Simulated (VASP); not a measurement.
Output of a VASP run:

### OUTCAR
```
 ion  position               nearest neighbor table
   1  0.000  0.000  0.641-   5 2.82   6 2.82   6 2.82
   2  0.500  0.500  0.547-   8 2.82   6 2.82   5 2.82   5 2.82
   3  0.000  0.000  0.453-   5 2.82   7 2.82   8 2.82   8 2.82
   4  0.500  0.500  0.359-   8 2.82   7 2.82   7 2.82
   5  0.250  0.000  0.547-   3 2.82   1 2.82   2 2.82   2 2.82
   6  0.750  0.500  0.641-   2 2.82   1 2.82   1 2.82
   7  0.250  0.000  0.359-   3 2.82   4 2.82   4 2.82
   8  0.750  0.500  0.453-   2 2.82   4 2.82   3 2.82   3 2.82
  LATTYP: Found a simple orthorhombic cell.
 ALAT       =     4.6017614044
 B/A-ratio  =     1.4142134176
 C/A-ratio  =     5.3042367367
 Subroutine PRICEL returns:
 Original cell was already a primitive cell.
 Subroutine GETGRP returns: Found  4 space group operations
The static configuration has the point symmetry C_1h.
 The point group associated with its full space group is C_2v.
The dynamic configuration has the point symmetry C_1h.
 Subroutine INISYM returns: Found  4 space group operations
 Subroutine IBZKPT returns following result:
 Found      6 irreducible k-points:

 Following reciprocal coordinates:
            Coordinates               Weight
  0.000000  0.000000  0.000000      1.000000
  0.333333  0.000000  0.000000      2.000000
  0.000000  0.200000  0.000000      2.000000
  0.333333  0.200000  0.000000      4.000000
  0.000000  0.400000  0.000000      2.000000
  0.333333  0.400000  0.000000      4.000000
   k-points           NKPTS =      6   k-points in BZ     NKDIM =      6   number of bands    NBANDS=     21
   number of dos      NEDOS =    301   number of ions     NIONS =      8
   total plane-waves  NPLWV =  92160
   dimension x,y,z NGX =    32 NGY =   24 NGZ =  120
   dimension x,y,z NGXF=    64 NGYF=   48 NGZF=  240
   ions per type =               4   4
   PREC   = normal    normal or accurate (medium, high low for compatibility)
   ISTART =      0    job   : 0-new  1-cont  2-samecut
   ICHARG =      2    charge: 1-file 2-atom 10-const
   ISPIN  =      1    spin polarized calculation?
   LNONCOLLINEAR =      F non collinear calculations
   LSORBIT =      F    spin-orbit coupling
   INIWAV =      1    electr: 0-lowe 1-rand  2-diag
   ENCUT  =  400.0 eV  29.40 Ry    5.42 a.u.  10.61  7.50 39.80*2*pi/ulx,y,z
   NELM   =    100;   NELMIN=  4; NELMDL= -5     # of ELM steps
   EDIFF  = 0.1E-04   stopping-criterion for ELM
   LREAL  =      F    real-space projection
   NLSPLINE    = F    spline interpolate recip. space projectors
   LMAXMIX     =    4 max onsite mixed and CHGCAR
   VOSKOWN=      0    Vosko Wilk Nusair interpolation
   EDIFFG = -.3E-01   stopping-criterion for IOM
   NSW    =     50    number of steps for IOM
   NBLOCK =      1;   KBLOCK =     50    inner block; outer block
   IBRION =      2    ionic relax: 0-MD 1-quasi-New 2-CG
   NFREE  =      1    steps in history (QN), initial steepest desc. (CG)
   ISIF   =      2    stress and relaxation
   ISYM   =      2    0-nonsym 1-usesym 2-fastsym
   TEIN   =    0.0    initial temperature
   TEBEG  =    0.0;   TEEND  =   0.0 temperature during run
   SMASS  =  -3.00    Nose mass-parameter (am)
   PSTRESS=    0.0 pullay stress
   NELECT =      32.0000    total number of electrons
   EFERMI =   0.00;   METHOD = LEGACY
   ISMEAR =     0;   SIGMA  =   0.05  broadening in eV -4-tet -1-fermi 0-gaus
   IALGO  =     38    algorithm
   LDIAG  =      T    sub-space diagonalisation (order eigenvalues)
   IMIX   =      4    mixing-type and parameters
     AMIX     =   0.40;   BMIX     =  1.00
     AMIX_MAG =   1.60;   BMIX_MAG =  1.00
     AMIN     =   0.10
   GGA     = PE    functional components
   VOSKOWN =     0    Vosko Wilk Nusair interpolation
   LHFCALC =     F    Hartree Fock is set to
   LHFONE  =     F    Hartree Fock one center treatment
   AEXX    =    0.0000 exact exchange contribution
   IVDW    =     0    specifies the selected vdW correction
   LEPSILON=     F    determine dielectric tensor
   LRPA    =     F    only Hartree local field effects (RPA)
  energy-cutoff  :      400.00
...
```

### OSZICAR
```
...
DAV:   4    -0.244458401530E+02   -0.66582E-04   -0.25922E-04   277   0.837E-02    0.102E-01
DAV:   5    -0.244459243135E+02   -0.84161E-04   -0.24852E-04   267   0.724E-02    0.150E-02
DAV:   6    -0.244459346799E+02   -0.10366E-04   -0.25178E-05   270   0.251E-02    0.280E-02
DAV:   7    -0.244459401933E+02   -0.55134E-05   -0.28747E-06   141   0.932E-03
  11 F= -.24445940E+02 E0= -.24445940E+02  d E =-.166220E-01
       N       E                     dE             d eps       ncg     rms          rms(c)
DAV:   1    -0.244511428386E+02   -0.52082E-02   -0.50627E-01   252   0.341E+00    0.427E-01
DAV:   2    -0.244534530247E+02   -0.23102E-02   -0.24283E-02   292   0.732E-01    0.154E-01
DAV:   3    -0.244534735520E+02   -0.20527E-04   -0.53854E-04   302   0.137E-01    0.130E-01
DAV:   4    -0.244535094943E+02   -0.35942E-04   -0.12003E-04   282   0.579E-02    0.697E-02
DAV:   5    -0.244535506273E+02   -0.41133E-04   -0.82594E-05   287   0.438E-02    0.156E-02
DAV:   6    -0.244535544212E+02   -0.37938E-05   -0.73711E-06   181   0.154E-02
  12 F= -.24453554E+02 E0= -.24453554E+02  d E =-.761423E-02
       N       E                     dE             d eps       ncg     rms          rms(c)
DAV:   1    -0.244542960024E+02   -0.74538E-03   -0.39795E-01   252   0.303E+00    0.386E-01
DAV:   2    -0.244561174422E+02   -0.18214E-02   -0.19140E-02   292   0.650E-01    0.132E-01
DAV:   3    -0.244561362148E+02   -0.18773E-04   -0.42959E-04   310   0.122E-01    0.110E-01
DAV:   4    -0.244561669223E+02   -0.30708E-04   -0.93682E-05   282   0.511E-02    0.590E-02
DAV:   5    -0.244562001457E+02   -0.33223E-04   -0.63942E-05   282   0.388E-02    0.139E-02
DAV:   6    -0.244562032329E+02   -0.30872E-05   -0.57413E-06   186   0.136E-02
  13 F= -.24456203E+02 E0= -.24456203E+02  d E =-.102630E-01
       N       E                     dE             d eps       ncg     rms          rms(c)
DAV:   1    -0.244562088488E+02   -0.87031E-05   -0.92143E-03   252   0.460E-01    0.641E-02
DAV:   2    -0.244562546326E+02   -0.45784E-04   -0.45479E-04   297   0.998E-02    0.169E-02
DAV:   3    -0.244562568427E+02   -0.22101E-05   -0.88449E-06   161   0.192E-02    0.131E-02
DAV:   4    -0.244562613090E+02   -0.44663E-05   -0.64879E-06   146   0.143E-02
  14 F= -.24456261E+02 E0= -.24456261E+02  d E =-.103211E-01
       N       E                     dE             d eps       ncg     rms          rms(c)
DAV:   1    -0.244570502428E+02   -0.79340E-03   -0.23024E-01   262   0.224E+00    0.211E-01
DAV:   2    -0.244580722858E+02   -0.10220E-02   -0.11830E-02   297   0.488E-01    0.853E-02
DAV:   3    -0.244580436589E+02    0.28627E-04   -0.22310E-04   302   0.857E-02    0.752E-02
DAV:   4    -0.244580333090E+02    0.10350E-04   -0.58268E-05   297   0.383E-02    0.371E-02
DAV:   5    -0.244580374547E+02   -0.41457E-05   -0.30674E-05   286   0.250E-02
  15 F= -.24458037E+02 E0= -.24458037E+02  d E =-.177615E-02
       N       E                     dE             d eps       ncg     rms          rms(c)
DAV:   1    -0.244579729992E+02    0.60310E-04   -0.10008E-01   262   0.148E+00    0.146E-01
DAV:   2    -0.244584137224E+02   -0.44072E-03   -0.51136E-03   297   0.321E-01    0.503E-02
DAV:   3    -0.244584015242E+02    0.12198E-04   -0.98521E-05   297   0.568E-02    0.445E-02
DAV:   4    -0.244583985169E+02    0.30073E-05   -0.23719E-05   249   0.248E-02
  16 F= -.24458399E+02 E0= -.24458399E+02  d E =-.213721E-02
```

**OUTCAR**
```
------------------------ aborting loop because EDIFF is reached ----------------------------------------
  FORCE on cell =-STRESS in cart. coord.  units (eV):
  Direction    XX          YY          ZZ          XY          YZ          ZX
  --------------------------------------------------------------------------------------
  Total       -0.4051834     -0.8991476      0.0751490      0.0000000      0.0000000      0.0000000
  in kB       -0.8880800     -1.9707495      0.1647114      0.0000000      0.0000000      0.0000000
  external PRESSURE =      -0.8980393 kB  Pullay stress =       0.0000000 kB
  volume of cell :      730.99
      direct lattice vectors                 reciprocal lattice vectors
     6.507872723  0.000000000  0.000000000     0.153660043  0.000000000  0.000000000
     0.000000000  4.601761404  0.000000000     0.000000000  0.217308094  0.000000000
     0.000000000  0.000000000 24.408831895     0.000000000  0.000000000  0.040968777
 POSITION                                       TOTAL-FORCE (eV/Angst)
 -----------------------------------------------------------------------------------
      6.17602      0.00000     15.06002         0.004464      0.000000     -0.010831
      3.41608      2.30088     13.50900        -0.009411      0.000000     -0.008694
      0.16214      0.00000     10.89983        -0.009411      0.000000      0.008694
      2.92208      2.30088      9.34881         0.004464      0.000000      0.010831
      1.77840      0.00000     13.26261        -0.001487      0.000000     -0.004460
      4.89918      2.30088     15.85150         0.006434      0.000000      0.027021
      1.64524      0.00000      8.55733         0.006434      0.000000     -0.027021
      5.03234      2.30088     11.14622        -0.001487      0.000000      0.004460
 -----------------------------------------------------------------------------------
    total drift:                               -0.000514      0.000000     -0.000002
  FREE ENERGIE OF THE ION-ELECTRON SYSTEM (eV)
  ---------------------------------------------------
  free  energy   TOTEN  =       -24.4583985169 eV

  energy  without entropy=      -24.4583985169  energy(sigma->0) =      -24.45839852

 reached required accuracy - stopping structural energy minimisation
```
(Selected blocks of OUTCAR.)

**POSCAR**
```
MgTe(110) slab
1
    6.5078727226     0.0000000000     0.0000000000
    0.0000000000     4.6017614044     0.0000000000
   -0.0000000000    -0.0000000000    24.4088318946
Mg Te
4 4
Direct
  0.0000000000   0.0000000000   0.6413960000
  0.5000000000   0.5000000000   0.5471320000
  0.0000000000   0.0000000000   0.4528680000
  0.5000000000   0.5000000000   0.3586040000
  0.2500000000   0.0000000000   0.5471320000
  0.7500000000   0.5000000000   0.6413960000
  0.2500000000   0.0000000000   0.3586040000
  0.7500000000   0.5000000000   0.4528680000
```

### Question
Write an INCAR and KPOINTS that could have produced this output.

### Answer
This is not unique; one that fits is the input of the run itself, PBE GGA, plane waves, VASP's PBE PAW potentials (set 64).

KPOINTS:
```
Automatic mesh
0
G
  3 5 1
```

**INCAR**
```
LMAXMIX = 4
NELMIN = 4
IDIPOL = 3
NSW = 50   # most ionic steps
ISMEAR = 0
IBRION = 2   # conjugate gradients
LREAL = .FALSE.
GGA = PE
LDIPOL = .TRUE.
SIGMA = 0.05   # width (eV)
ENCUT = 400
EDIFF = 1E-5   # SCF stop (eV)
PREC = Normal
ISIF = 2
LASPH = .TRUE.   # aspherical one-centre terms
NELM = 100   # most electronic steps
SYSTEM = MgTe(110) slab
DIPOL = 0.5 0.5 0.5
EDIFFG = -0.03
ALGO = Normal
LCHARG = .FALSE.
LWAVE = .TRUE.
```

POTCAR, in this order: Mg Te (PBE.64 set). Program: vasp_std.

The cell is a thin slab with vacuum, built from MgTe (zinc blende, whereas wurtzite is the usual form): (110) face.
